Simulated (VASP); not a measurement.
Output of a VASP run:

OSZICAR:
```
       N       E                     dE             d eps       ncg     rms          rms(c)
DAV:   1     0.373336456317E+02    0.37334E+02   -0.57895E+03  7704   0.963E+02
DAV:   2    -0.116596096614E+02   -0.48993E+02   -0.48237E+02  9707   0.220E+02
DAV:   3    -0.122275477464E+02   -0.56794E+00   -0.54652E+00  8781   0.238E+01
DAV:   4    -0.122313501663E+02   -0.38024E-02   -0.37265E-02  8825   0.161E+00
DAV:   5    -0.122313754145E+02   -0.25248E-04   -0.25244E-04  8558   0.108E-01    0.142E+01
DAV:   6    -0.118974886560E+02    0.33389E+00   -0.36498E-01  7971   0.746E+00    0.702E+00
DAV:   7    -0.117921717170E+02    0.10532E+00   -0.31394E-01  8084   0.657E+00    0.388E-01
DAV:   8    -0.117908120929E+02    0.13596E-02   -0.28105E-03  8437   0.679E-01    0.734E-02
DAV:   9    -0.117908323886E+02   -0.20296E-04   -0.37986E-05  8497   0.760E-02    0.341E-02
DAV:  10    -0.117908270860E+02    0.53026E-05   -0.43410E-06  8303   0.297E-02    0.541E-03
DAV:  11    -0.117908276948E+02   -0.60882E-06   -0.14191E-07  4075   0.572E-03
   1 F= -.11790828E+02 E0= -.11790906E+02  d E =0.236053E-03
```

### OUTCAR
```
------------------------ aborting loop because EDIFF is reached ----------------------------------------
  FORCE on cell =-STRESS in cart. coord.  units (eV):
  Direction    XX          YY          ZZ          XY          YZ          ZX
  --------------------------------------------------------------------------------------
  Total        0.5299799      1.0855184      1.2833709      0.0000000      0.0000000      0.0000000
  in kB       48.3239934     98.9784322    117.0187891      0.0000000      0.0000000      0.0000000
  external PRESSURE =      88.1070715 kB  Pullay stress =       0.0000000 kB
  volume of cell :       17.57
      direct lattice vectors                 reciprocal lattice vectors
    -1.679322000  1.631214000  1.603623000     0.000000000  0.306520175  0.311793982
     1.679322000 -1.631214000  1.603623000     0.297739207  0.000000000  0.311793982
     1.679322000  1.631214000 -1.603623000     0.297739207  0.306520175  0.000000000
 POSITION                                       TOTAL-FORCE (eV/Angst)
 -----------------------------------------------------------------------------------
      0.00000      0.00000      0.00000         0.000000      0.000000     -0.000000
 -----------------------------------------------------------------------------------
    total drift:                                0.000000     -0.000000      0.000000
  FREE ENERGIE OF THE ION-ELECTRON SYSTEM (eV)
  ---------------------------------------------------
  free  energy   TOTEN  =       -11.7908276948 eV

  energy  without entropy=      -11.7910637477  energy(sigma->0) =      -11.79090638
```
(Selected blocks of OUTCAR.)

File POSCAR:
```
Ta
1
   -1.6793220000     1.6312140000     1.6036230000
    1.6793220000    -1.6312140000     1.6036230000
    1.6793220000     1.6312140000    -1.6036230000
Ta
1
Direct
  0.0000000000   0.0000000000   0.0000000000
```

Q: Reconstruct the remaining input files.

A: Several could match; the one computed here: the input of the run itself, PBE GGA, plane waves, VASP's PBE PAW potentials (set 64).

**INCAR**
```
ALGO=Normal
EDIFF=1E-6
ENCUT=400
GGA=PE
ISIF=2
ISMEAR=1
LASPH=.True.
LCHARG=.False.
LMAXMIX=6
LREAL=.False.
LWAVE=.False.
NELM=100
PREC=Accurate
SIGMA=0.1
SYSTEM=Ta
```

File KPOINTS:
```
kpoints
0
gamma
  14 14 14
```

POTCAR, in this order: Ta_pv (PBE.64 set). Program: vasp_std.

The compound is Ta in the bcc structure. The cell was not relaxed at this level, and the lattice is strained to body-centred orthorhombic (Immm).
